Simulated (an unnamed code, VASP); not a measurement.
**Al27N26 (V_N): VASP beside the unnamed code**

Wanted: the spread between two codes on one cell, functional and k mesh. Of the first pair: The structure shown is the start of the unnamed-code relaxation below; VASP solves that cell, so the two are compared at the walk's first step.

Program: the unnamed code. Level of theory: plane waves, with VASP 6.6.1 beside it; r2SCAN. Results are calculated unless marked as measured.

## Step 1: The structure

The cell holds 53 atoms: 27 Al and 26 N. Cell: a = 8.991 Å, b = 8.991 Å, c = 8.991 Å, α = 60.0°, β = 60.0°, γ = 60.0°. It derives from AlN (AlN (F-43m)). Nearest the centre at fractional (0.417, 0.417, 0.417): Al15 at 1.79 Å, Al23 at 1.82 Å, Al17 at 1.86 Å, Al14 at 1.87 Å, N39 at 2.96 Å, N43 at 2.97 Å, N38 at 2.98 Å, N46 at 3.00 Å. The cell carries charge +2.

Coordinates:

```
Al N
1.0
     0.00000    6.35756    6.35756
     6.35756    0.00000    6.35756
     6.35756    6.35756    0.00000
Al N
27 26
Direct
  0.00287 0.99322 0.00215
  0.99404 0.99956 0.33484
  0.00358 0.99576 0.67092
  0.00031 0.33653 0.99348
  0.00612 0.32851 0.33231
  0.99548 0.33960 0.66639
  0.00375 0.66620 0.99376
  0.99375 0.67069 0.33300
  0.00101 0.66784 0.66023
  0.33383 0.00619 0.99599
  0.32813 0.00064 0.33215
  0.32768 0.99841 0.66953
  0.33444 0.32665 0.00324
  0.32808 0.33499 0.33160
  0.33290 0.33429 0.66090
  0.33598 0.67036 0.99358
  0.32928 0.67056 0.32952
  0.33663 0.66302 0.67118
  0.66268 0.00506 0.00260
  0.67236 0.99528 0.33468
  0.67123 0.99625 0.66991
  0.67009 0.33177 0.99428
  0.66403 0.33360 0.33962
  0.66089 0.33834 0.66580
  0.67171 0.66702 0.99401
  0.66393 0.67167 0.32855
  0.67292 0.66618 0.66207
  0.08901 0.08479 0.08080
  0.07813 0.08893 0.41776
  0.07930 0.08967 0.75004
  0.08608 0.41038 0.08716
  0.08327 0.41335 0.41360
  0.08080 0.41157 0.75343
  0.08371 0.74405 0.08380
  0.07783 0.74810 0.42091
  0.07698 0.75440 0.75059
  0.42088 0.08156 0.07775
  0.41535 0.08821 0.41102
  0.42112 0.08671 0.74615
  0.41987 0.41334 0.07889
  0.41220 0.41934 0.75497
  0.41627 0.75607 0.07841
  0.41514 0.74508 0.42258
  0.42173 0.75259 0.74652
  0.75437 0.08353 0.07703
  0.74703 0.07906 0.41824
  0.74870 0.08262 0.75637
  0.75634 0.41668 0.07931
  0.75282 0.41632 0.42046
  0.74622 0.41851 0.74637
  0.75466 0.75312 0.07917
  0.74903 0.74618 0.41488
  0.75597 0.75110 0.74649
```

## Step 2: unnamed code: relaxation, r2SCAN

The unnamed code runs on its PAW soft_1 files.

The two programs are compared at the cell with which this relaxation starts, whose forces are those of its first step.

input.yaml reads:

```yaml
crystal:
  lattice:
    - [0.0, 2.11918806, 2.11918806]
    - [2.11918806, 0.0, 2.11918806]
    - [2.11918806, 2.11918806, 0.0]
  atoms:
    - { symbol: Al, position: [0.0, 0.0, 0.0] }
    - { symbol: "N", position: [0.25, 0.25, 0.25] }
  supercell: [3, 3, 3]
  defects: [{ vacancy: 27 }]
total_charge: 2
basis:
  ecutwfc: 500
  xc_grid: 2
hamiltonian:
  xc: r2scan
  pseudopotentials: { kind: paw, paw: { folder: soft_1 } }
kpoints:
  mp_grid: { grid: [1, 1, 1], shift: [0.25, 0.25, 0.25] }
magnetization:
  spin_polarized: true
  initial_magnetization: 1
  spin_locking: { lock_magnetization: hard }
scf:
  occupations: { method: fixed }
  max_iter: 100
output:
  forces: true
  charged_corrections: { epsilon: 4.64, static_epsilon: 8.51 }
relax:
  f_tol: 0.02
  max_steps: 80
  random_displacement: { amplitude: 0.05, seed: 7205 }
checkpoint:
  write: "../qp2_M1.relax.run"
  compress: false
  write_wavefunctions: true
  write_every: 100000
```

Started as:

```
dft run input.yaml --threads 4 --pin off --max-ram 7536MiB --backend cpu --events-out ev --progress --plain --runs-dir out
```

Numbers of over 12 decimals in the logs are rounded to 6 here.

The log of the run:

```text
Warning: This run holds its total moment fixed (magnetization.spin_locking.lock_magnetization: hard) and mixes its density by anderson or broyden (scf.mixing.algorithm, typed or taken by auto). Slabs with a fixed moment have converged under broyden above another state at the same moment, at the default mixing steps and at smaller ones, and under scf.lower_state_search: standard, light or off a state that such a mixer [...]
Engine: dft, aarch64-unknown-linux-gnu
Pseudopotentials: kind: paw
Pseudopotential: Al, paw, valence charge 3, recommended cutoff 500 eV (meta_gga), soft_1/Al.paw
Pseudopotential: N, paw, valence charge 5, recommended cutoff 500 eV (meta_gga), soft_1/N.paw
Functional definition: r2SCAN
  parameter k0 = 0.174
  parameter k1 = 0.065
  parameter a1 = 4.9479
  exchange = r2scan_x(k0 = k0, k1 = k1, a1 = a1)
  correlation = r2scan_c
Crystal: 53 atoms, lattice volume = 513.928 Å³
Basis set: ecut = 500 eV, 13107 PW (Γ), exchange–correlation on 144×144×144 points (8 copies of the dense FFT grid, shifted against one another)
Bands: 158, of which v1, the nominal top of the filled ones, is band 105 counted from 1 (104 counted from 0)
Symmetry: 1 space group operations
k-points: 1
Non-local potential: Al, projectors of the file, l = 0: 2, l = 1: 2, l = 2: 1
Non-local potential: N, projectors of the file, l = 0: 2, l = 1: 2, l = 2: 1
PAW form: soft (Blöchl's): semilocal exchange-correlation on the pseudo side does not see the compensation charge
PAW frozen core: Al, regenerated for the run's functional (the file was generated under x = pbe(κ = 0.804, μ = 0.219515), c = pbe(β = 0.066725))
PAW frozen core: N, regenerated for the run's functional (the file was generated under x = pbe(κ = 0.804, μ = 0.219515), c = pbe(β = 0.066725))
PAW one-centre angular grid: Al, 302 points (default); XC on 160 Gauss nodes
PAW one-centre angular grid: N, 302 points (default); XC on 160 Gauss nodes
Initial density: superposition of atomic densities (chi_scale 0.1, normalization cell, long waves kept (reshape's long-wave potential 0.18 eV rms))
Starting moments: Σ|m| = 1 μB on 53 of 53 sites
Initial wavefunctions: pseudopotential atomic-orbital guess
Functional: x = r2scan, c = r2scan; τ floored in thin density (d = 2e-4 eV/Å³)
SCF iter   1: F=—  HF=-24728.900281 eV  |F-HF|=—  |Δ(HF+E_count)|=         —  Δρ=8.14e-2 (↑8.00e-2 ↓8.14e-2)  dr2=1.64e2  dr2_τ=4.53e0  dr2_m=6.93e-2  M=1.000 μB ∫|m|=1.009 μB  β_m=1.20  ethr=3.10e-3  ⟨swp⟩=4.0  Hψ=1024  notcnv=0  defer=100
preconditioner: auto → Resta (q_TF=auto, 2.348 Å⁻¹)  ε∞=3.2  [insulator: Δε(μ)=2.419 eV  Ē_g=15.999 eV  n_scr=112 (ndim 8)  ℏωp=23.7 eV  f_vac=0.000  ε∞_Penn≈3.2]
spin=Collinear: Resta preconditioning applied to the charge; magnetization (m = ρ↑ − ρ↓) channel mixes plain (no charge-response kernel on spin).
SCF iter   2: F=—  HF=-24695.265267 eV  |F-HF|=—  |Δ(HF+E_count)|=    3.36e1  Δρ=4.11e-2 (↑4.11e-2 ↓4.07e-2)  dr2=4.43e1  dr2_τ=3.62e-1  dr2_m=1.69e-3  M=1.000 μB ∫|m|=1.061 μB  β_m=1.20  ethr=3.10e-3  ⟨swp⟩=3.0  Hψ=559  notcnv=0  defer=102  κ⁻¹=1.0e0(r=1)
SCF iter   3: F=—  HF=-24688.252839 eV  |F-HF|=—  |Δ(HF+E_count)|=    7.01e0  Δρ=2.05e-2 (↑1.89e-2 ↓2.05e-2)  dr2=4.98e0  dr2_τ=6.03e-2  dr2_m=1.12e-1  M=1.000 μB ∫|m|=1.212 μB  β_m=1.20  ethr=3.10e-3  ⟨swp⟩=3.0  Hψ=506  notcnv=0  defer=100  κ⁻¹=7.8e-2(r=2)
SCF iter   4: F=—  HF=-24689.025496 eV  |F-HF|=—  |Δ(HF+E_count)|=   7.73e-1  Δρ=1.45e-2 (↑1.42e-2 ↓1.45e-2)  dr2=2.69e0  dr2_τ=3.08e-2  dr2_m=2.38e-3  M=1.000 μB ∫|m|=1.201 μB  β_m=1.20  ethr=2.38e-3  ⟨swp⟩=2.0  Hψ=417  notcnv=0  defer=100  κ⁻¹=6.7e-3(r=3)
SCF iter   5: F=—  HF=-24689.234382 eV  |F-HF|=—  |Δ(HF+E_count)|=   2.09e-1  Δρ=6.47e-3 (↑4.81e-3 ↓6.47e-3)  dr2=5.58e-1  dr2_τ=6.35e-3  dr2_m=2.20e-2  M=1.000 μB ∫|m|=1.274 μB  β_m=1.20  ethr=1.29e-3  ⟨swp⟩=2.5  Hψ=384  notcnv=0  defer=100  κ⁻¹=1.5e-3(r=4)
SCF iter   6: F=—  HF=-24689.241519 eV  |F-HF|=—  |Δ(HF+E_count)|=   7.14e-3  Δρ=3.28e-3 (↑3.28e-3 ↓2.97e-3)  dr2=1.43e-1  dr2_τ=2.37e-3  dr2_m=2.56e-3  M=1.000 μB ∫|m|=1.183 μB  β_m=1.20  ethr=2.67e-4  ⟨swp⟩=2.0  Hψ=344  notcnv=0  defer=102  κ⁻¹=1.4e-3(r=5)
SCF iter   7: F=—  HF=-24689.278153 eV  |F-HF|=—  |Δ(HF+E_count)|=   3.66e-2  Δρ=3.12e-3 (↑1.16e-3 ↓3.12e-3)  dr2=1.02e-1  dr2_τ=1.74e-3  dr2_m=1.09e-2  M=1.000 μB ∫|m|=1.169 μB  β_m=1.20  ethr=6.85e-5  ⟨swp⟩=3.0  Hψ=410  notcnv=0  defer=102  κ⁻¹=2.5e-4(r=6)
[...]
atom  42  Al     0.00214864     0.00074030     0.00063634
  atom  43  N      0.00026794     0.00089707    -0.00165258
  atom  44  Al    -0.00076790     0.00033985    -0.00098852
  atom  45  N      0.00135882     0.00014338    -0.00029023
  atom  46  Al     0.00062616     0.00038973    -0.00004525
  atom  47  N      0.00097922     0.00003028     0.00007842
  atom  48  Al     0.00059485    -0.00021664    -0.00099456
  atom  49  N     -0.00018693    -0.00001996    -0.00136271
  atom  50  Al     0.00063509     0.00098066    -0.00161354
  atom  51  N      0.00292397     0.00131675    -0.00143459
  atom  52  Al     0.00061983    -0.00133803    -0.00051395
  atom  53  N     -0.00070499    -0.00034632    -0.00085514
  max |Σ_I F_I| component: 1.31e-2 eV/Å
--- Charged-cell corrections in eV (Makov–Payne, q = +2.000 e, ε = 8.510) ---
  F (periodic)     = -24691.321131  (uncorrected; the corrections below are reported, never added to it)
  E_corr1          = +1.220275  (monopole, q²α_M/2εL)
  F Makov-Payne    = -24690.100856  (F + E_corr1; no measured alignment; for a localised charge, not one spread in a band: unchecked)
  no potential alignment in this run, which stands beside a crystal: run the host's input off dft write-host-input, and read the two finished runs by dft place-levels (neither reads a slab, a wire or a sheet, whose cell leaves a vacuum)
--- Band table (eV) ---
  k-point 0 ↑: bands = [... 101 lower, 7.3076, 7.4282, 7.5681, 7.5682, 12.1013, 12.5374, 12.5385, 12.8847, ... 49 higher]
  k-point 0 ↓: bands = [... 101 lower, 7.3165, 7.5738, 7.5740, 8.9730, 12.4626, 12.8736, 12.8739, 13.0437, ... 49 higher]
--- Relaxed structure (12 steps of the walk, 9 accepted, 0 SCFs on fresh bases) ---
  F+E_penalty+E_count = -24691.32113103 eV   max|allowed force component| = 3.040e-3 eV/Å
  atoms:
    - { symbol: Al, position: [-0.00032118, -0.000276106, -0.00145918] }
    - { symbol: N, position: [0.083580, 0.083625, 0.082428] }
    - { symbol: Al, position: [0.000485105, 0.000542558, 0.331817] }
    - { symbol: N, position: [0.083621, 0.083655, 0.415896] }
    - { symbol: Al, position: [-0.000362132, -0.000321968, 0.666756] }
    - { symbol: N, position: [0.083653, 0.083720, 0.749017] }
    - { symbol: Al, position: [0.000483092, 0.333002, -0.000643185] }
    - { symbol: N, position: [0.083615, 0.417080, 0.082469] }
    - { symbol: Al, position: [0.000329627, 0.333110, 0.331930] }
    - { symbol: N, position: [0.083794, 0.417972, 0.416746] }
    - { symbol: Al, position: [-0.00141278, 0.331859, 0.667045] }
    - { symbol: N, position: [0.083404, 0.418097, 0.746883] }
    - { symbol: Al, position: [-0.000356752, 0.667931, -0.00151745] }
    - { symbol: N, position: [0.083666, 0.750202, 0.082508] }
    - { symbol: Al, position: [-0.00141485, 0.668269, 0.330637] }
    - { symbol: N, position: [0.083438, 0.748073, 0.416877] }
    - { symbol: Al, position: [-0.00149269, 0.668286, 0.667066] }
    - { symbol: N, position: [0.083641, 0.750176, 0.748980] }
    - { symbol: Al, position: [0.332955, 0.000545744, -0.000653264] }
    - { symbol: N, position: [0.417043, 0.083652, 0.082475] }
    - { symbol: Al, position: [0.333079, 0.00035459, 0.331945] }
    - { symbol: N, position: [0.417913, 0.083873, 0.416739] }
    - { symbol: Al, position: [0.331783, -0.0013321, 0.667043] }
    - { symbol: N, position: [0.418047, 0.083487, 0.746869] }
    - { symbol: Al, position: [0.333073, 0.333107, -0.000818299] }
    - { symbol: N, position: [0.417914, 0.417984, 0.082598] }
    - { symbol: Al, position: [0.326187, 0.326270, 0.324998] }
    - { symbol: Al, position: [0.326301, 0.326369, 0.686799] }
    - { symbol: N, position: [0.417988, 0.418045, 0.746943] }
    - { symbol: Al, position: [0.331796, 0.668277, -0.00259508] }
    - { symbol: N, position: [0.418051, 0.748079, 0.082243] }
    - { symbol: Al, position: [0.326340, 0.687979, 0.325133] }
    - { symbol: N, position: [0.418005, 0.748112, 0.416832] }
    - { symbol: Al, position: [0.331800, 0.668246, 0.667045] }
    - { symbol: N, position: [0.417233, 0.750177, 0.748915] }
    - { symbol: Al, position: [0.667890, -0.000307172, -0.00151282] }
    - { symbol: N, position: [0.750163, 0.083722, 0.082501] }
    - { symbol: Al, position: [0.668213, -0.00134885, 0.330639] }
    - { symbol: N, position: [0.748020, 0.083505, 0.416870] }
    - { symbol: Al, position: [0.668237, -0.00143484, 0.667071] }
    - { symbol: N, position: [0.750127, 0.083701, 0.748985] }
    - { symbol: Al, position: [0.668209, 0.331852, -0.00258512] }
    - { symbol: N, position: [0.748022, 0.418116, 0.082240] }
    - { symbol: Al, position: [0.687910, 0.326410, 0.325146] }
    - { symbol: N, position: [0.748094, 0.418052, 0.416823] }
    - { symbol: Al, position: [0.668197, 0.331850, 0.667030] }
    - { symbol: N, position: [0.750095, 0.417296, 0.748919] }
    - { symbol: Al, position: [0.668241, 0.668297, -0.00267458] }
    - { symbol: N, position: [0.750137, 0.750187, 0.082482] }
    - { symbol: Al, position: [0.668210, 0.668258, 0.330622] }
    - { symbol: N, position: [0.750102, 0.750158, 0.416056] }
    - { symbol: Al, position: [0.666716, 0.666768, 0.665542] }
    - { symbol: N, position: [0.750085, 0.750147, 0.748904] }
```

The job ended after 3.8 min (4 threads of Arm Neoverse V2, shared host; peak memory 1.7 GiB).

The column dr2 measures how far the density is from self-consistency, as an energy; F and HF (Harris–Foulkes) agree once it is small.

## Step 3: VASP: single point, r2SCAN, start cell, pair 1

The same cell, functional and mesh now go to VASP, with its own data sets.

Lines of VASP's logs that name or quote its potential files are left out.

INCAR reads:

```
SYSTEM = Al27N26
PREC = Accurate
ENCUT = 580
EDIFF = 1E-06
NELM = 200
ISMEAR = 0
SIGMA = 0.01
LREAL = Auto
ALGO = Normal
METAGGA = R2SCAN
LASPH = .TRUE.
NELECT = 209
NBANDS = 144
ISPIN = 2
MAGMOM = 0 0 -0 0 0 0 -0 0 0 0 0 0 0 0.01 0.01 0 0.01 -0 -0 0 0 0 0.01 -0 0 -0 0 0 0 -0 0 0.02 0.01 -0 0.01 -0 0 0.02 0.01 0.02 0.02 0.01 0.02 0 -0 0.01 -0 0.01 0.02 0 -0 0 0
LORBIT = 11
LWAVE = .FALSE.
LCHARG = .FALSE.
ISIF = 2
ISYM = 0
NUPDOWN = 1
GGA_COMPAT = .FALSE.
LMIXTAU = .TRUE.
NCORE = 2
```

POSCAR reads:

```
Al27N26
1.0
    0.0000000000      6.3575641672      6.3575641672
    6.3575641672      0.0000000000      6.3575641672
    6.3575641672      6.3575641672      0.0000000000
Al N
27 26
Direct
    0.0028745286      0.9932247636      0.0021478352
    0.9940438666      0.9995606022      0.3348379102
    0.0035836052      0.9957574946      0.6709200077
    0.0003117546      0.3365274724      0.9934822522
    0.0061175946      0.3285052176      0.3323104485
    0.9954827039      0.3395956286      0.6663894990
    0.0037453023      0.6662032641      0.9937642784
    0.9937530320      0.6706918543      0.3330023016
    0.0010143036      0.6678428071      0.6602309296
    0.3338285614      0.0061928592      0.9959881648
    0.3281319614      0.0006436427      0.3321482795
    0.3276825755      0.9984085100      0.6695251339
    0.3344442846      0.3266494754      0.0032424368
    0.3280791110      0.3349878891      0.3315955521
    0.3329010049      0.3342928902      0.6608981663
    0.3359787560      0.6703566630      0.9935787514
    0.3292795708      0.6705637392      0.3295244759
    0.3366310498      0.6630176887      0.6711782041
    0.6626777787      0.0050622375      0.0026048498
    0.6723574293      0.9952823913      0.3346821902
    0.6712275941      0.9962511586      0.6699121531
    0.6700878494      0.3317661363      0.9942785477
    0.6640327001      0.3336008012      0.3396177283
    0.6608873917      0.3383353976      0.6658040546
    0.6717108766      0.6670156822      0.9940061950
    0.6639280216      0.6716745420      0.3285450127
    0.6729222683      0.6661788051      0.6620726727
    0.0890101909      0.0847853023      0.0807950949
    0.0781320466      0.0889330387      0.4177643245
    0.0793019129      0.0896667316      0.7500404046
    0.0860820254      0.4103793421      0.0871648300
    0.0832725374      0.4133509990      0.4136032969
    0.0807954095      0.4115708361      0.7534256634
    0.0837134295      0.7440495095      0.0837964802
    0.0778294150      0.7481038925      0.4209067230
    0.0769843587      0.7543993067      0.7505948622
    0.4208824999      0.0815622912      0.0777547009
    0.4153483835      0.0882135021      0.4110155920
    0.4211160799      0.0867114331      0.7461485838
    0.4198688255      0.4133433703      0.0788912210
    0.4121999293      0.4193361530      0.7549705160
    0.4162676035      0.7560711734      0.0784058150
    0.4151376110      0.7450800142      0.4225849601
    0.4217299943      0.7525883144      0.7465216827
    0.7543661179      0.0835263296      0.0770313892
    0.7470263571      0.0790568505      0.4182375404
    0.7486970442      0.0826210300      0.7563749847
    0.7563430543      0.4166768011      0.0793092270
    0.7528211866      0.4163239144      0.4204626064
    0.7462215678      0.4185072191      0.7463694231
    0.7546568739      0.7531232677      0.0791725395
    0.7490346735      0.7461818513      0.4148809089
    0.7559704273      0.7511001658      0.7464914825
```

KPOINTS reads:

```
Points of the shifted mesh
1
Reciprocal
 0.2500000000  0.2500000000  0.2500000000 1
```

PAW data sets: Al and N (PBE family, release 64).

Started as:

```
mpirun -np 8 vasp_std
```

The log of the run:

```text
[banner, memory and clock lines left out]
running    8 mpi-ranks, on    1 nodes
[...]
|                                                                             |
|               ----> ADVICE to this user running VASP <----                  |
|                                                                             |
|     You enforced a specific xc type in the INCAR file but a different       |
|     [... a line on the potential file left out ...]
|     I HOPE YOU KNOW WHAT YOU ARE DOING!                                     |
|                                                                             |

 LDA part: xc-table for (None), standard interpolation
 POSCAR, INCAR and KPOINTS ok, starting setup
[...]
entering main loop
       N       E                     dE             d eps       ncg     rms          rms(c)
DAV:   1     0.815424913499E+03    0.81542E+03   -0.10774E+05   576   0.149E+03
DAV:   2    -0.528052503745E+03   -0.13435E+04   -0.12658E+04   720   0.302E+02
DAV:   3    -0.630126109659E+03   -0.10207E+03   -0.10115E+03   688   0.904E+01
DAV:   4    -0.631522417284E+03   -0.13963E+01   -0.13935E+01   664   0.112E+01
DAV:   5    -0.631544824187E+03   -0.22407E-01   -0.22397E-01   704   0.135E+00BRMIX: very serious problems
 the old and the new charge density differ
 old charge density:   211.00000 new  209.00000
    0.488E+01
DAV:   6    -0.527949851884E+03    0.10359E+03   -0.21849E+02   656   0.344E+01    0.221E+01
DAV:   7    -0.507806565577E+03    0.20143E+02   -0.10937E+01   656   0.109E+01    0.125E+01
DAV:   8    -0.519788921735E+03   -0.11982E+02   -0.11128E+01   624   0.105E+01    0.707E+00
DAV:   9    -0.510135761275E+03    0.96532E+01   -0.50596E+00   640   0.809E+00    0.252E+00
[...]
DAV:  21    -0.512776582698E+03    0.16508E-05   -0.10040E-05   672   0.140E-02    0.535E-03
DAV:  22    -0.512776588674E+03   -0.59757E-05   -0.64530E-06   608   0.955E-03    0.823E-03
DAV:  23    -0.512776587959E+03    0.71530E-06   -0.10113E-06   368   0.482E-03
   1 F= -.51277659E+03 E0= -.51277659E+03  d E =-.422290E-06  mag=     1.0000
```

From OUTCAR (step 3):

```text
  FREE ENERGIE OF THE ION-ELECTRON SYSTEM (eV)
  ---------------------------------------------------
  free  energy   TOTEN  =      -512.7765879585 eV

  energy  without entropy=     -512.7765875362  energy(sigma->0) =     -512.77658775

 magnetization (x)
# of ion       s       p       d       tot
------------------------------------------
    1       -0.001   0.001   0.000   0.000
    2       -0.000  -0.000   0.000  -0.001
    3       -0.001  -0.001   0.000  -0.002
    4       -0.000  -0.000   0.000  -0.001
    5       -0.001  -0.001   0.000  -0.002
    6       -0.001  -0.001   0.000  -0.001
    7       -0.001  -0.000   0.000  -0.001
    8       -0.001  -0.000   0.000  -0.001
    9       -0.000  -0.000   0.000  -0.001
   10       -0.000  -0.000   0.000  -0.001
   11       -0.001  -0.001   0.000  -0.002
   12       -0.001   0.001   0.000   0.000
   13       -0.001  -0.001   0.000  -0.001
[...]
--------------------------------------------------
tot          0.005   0.738   0.000   0.743
```

The cell is charged against a uniform background.

The run ends at a pressure of 15.90 GPa, with forces up to 2.6 eV/Å.

## Step 4: Side by side

Known differences besides the potentials themselves: VASP starts from the moments at which the unnamed code ended; VASP keeps PBE cores, the unnamed code makes them for the functional; fixed occupations in the unnamed code, narrow Gaussian smearing in VASP; the cutoff is 500 eV in the unnamed code and 580 eV in VASP (PREC = Accurate, projectors in real space). Total energies have different zeros and are not compared.

Forces on 7 of the 53 atoms, those with the largest forces and the largest differences (eV/Å; atoms numbered as in POSCAR):

```
atom        unnamed x, y, z           VASP x, y, z
 Al4   0.502, 2.110, -0.583   0.506, 2.129, -0.585
 Al9   0.963, 1.683, -0.698   0.962, 1.705, -0.708
 N29  -1.438, 0.873, -1.316  -1.449, 0.886, -1.336
 N32    1.764, 0.550, 1.048    1.790, 0.546, 1.053
 N33  -0.457, -1.090, 2.319  -0.455, -1.106, 2.337
 N36   -1.906, 0.865, 0.497   -1.927, 0.874, 0.498
 N48  1.125, -0.629, -1.597  1.131, -0.644, -1.610
```

The forces differ by 8.7 meV/Å r.m.s., which is 1.1 % of the r.m.s. force of 0.801 eV/Å (both taken over all components). Moments aren't recorded for both runs of this pair, so they may hold unlike magnetic states. The cell carries a charge of +2 e against a uniform background, so its pressure also hangs on how the neutralising background is counted, and in a defect's cell a gap may be the spacing between its levels.

## Step 5: unnamed code: relaxation, r2SCAN

This run makes the geometry at which the two programs are then compared.

The structure compared here is the end of the unnamed-code relaxation.

This is the run of step 2 again, met here at its other cell.

(Continued in part 2 of 2.)

[Lines on the potential files, build, host, timing and source positions are cut from VASP's logs without a mark.]

[Logs are printed without paths, hosts, clocks, repeated set-up lines and the standing remarks that a program may print on its own settings, such as how far it seeks lower states.]

[Hosts, paths, dates, database ids (printed as entryN), source tags and the programs' standing remarks are cut or masked in the printed files.]

[VASP runs that did not converge can be left out without a line of their own.]
